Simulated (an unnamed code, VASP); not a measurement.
## Si2B2C: VASP beside the unnamed code

```
Si B C
1.0
     3.23522    0.00000    0.00000
    -1.61761    2.80179    0.00000
     0.00000    0.00000   11.95082
Si B C
4 4 2
Direct
  0.66667 0.33333 0.56026
  0.66667 0.33333 0.93974
  0.33333 0.66667 0.43974
  0.33333 0.66667 0.06026
  0.66667 0.33333 0.40255
  0.66667 0.33333 0.09745
  0.33333 0.66667 0.90255
  0.33333 0.66667 0.59745
  0.00000 0.00000 0.75000
  0.00000 0.00000 0.25000
```

Change from the starting cell: species swapped into the Ho2TeO2 type (P6_3/mmc, No. 194).

Alike in both runs: task relaxation of cell and atoms; functional PBE; k mesh 6 × 6 × 2; occupations gaussian, width 0.1 eV; no spin polarisation.

|  | VASP | unnamed code |
| --- | --- | --- |
| version | VASP 6.6.1 | unnamed code |
| potentials or method | VASP PAW PBE potentials, release 64 (Si, B, C) | scalar-relativistic, plane waves, PAW |
| plane-wave cutoff (eV) | 600 | 420 |
| valence electrons in the cell | 36 | 36 |

The unnamed code gave:

| Property | Result |
| --- | --- |
| gap on the k mesh at the Fermi level, each at its own relaxed structure (eV) | none |
| relaxed volume (Å³/atom) | 8.76 |
| relaxed cell length with the largest relative difference (Å) | 11.590 |
| energy change over the relaxation (meV/atom) | -1393 |

Which values does VASP return?

gap on the k mesh at the Fermi level, each at its own relaxed structure (eV): none; relaxed volume (Å³/atom): 8.76; relaxed cell length with the largest relative difference (Å): 11.586; energy change over the relaxation (meV/atom): -1389.

A gap of «none» marks a metal or a gap that the smearing closes.

Caveats: the k mesh is coarse (spacing up to 0.37 Å⁻¹), so the values aren't converged; the volume moved by over 15 % (VASP).

Cost of the runs:

- unnamed code: 65 s of wall time on 1 thread of an Arm Neoverse V1, started by `dft run input.yaml --threads 1 --pin off --max-ram 2560MiB --backend cpu --events-out ev --progress --plain --runs-dir out`.

Each run was timed once on a shared host, so it is rough. The unnamed code's time covers its whole relaxation, of 20 steps. The unnamed code was a development build. These times show the scale of the cost.
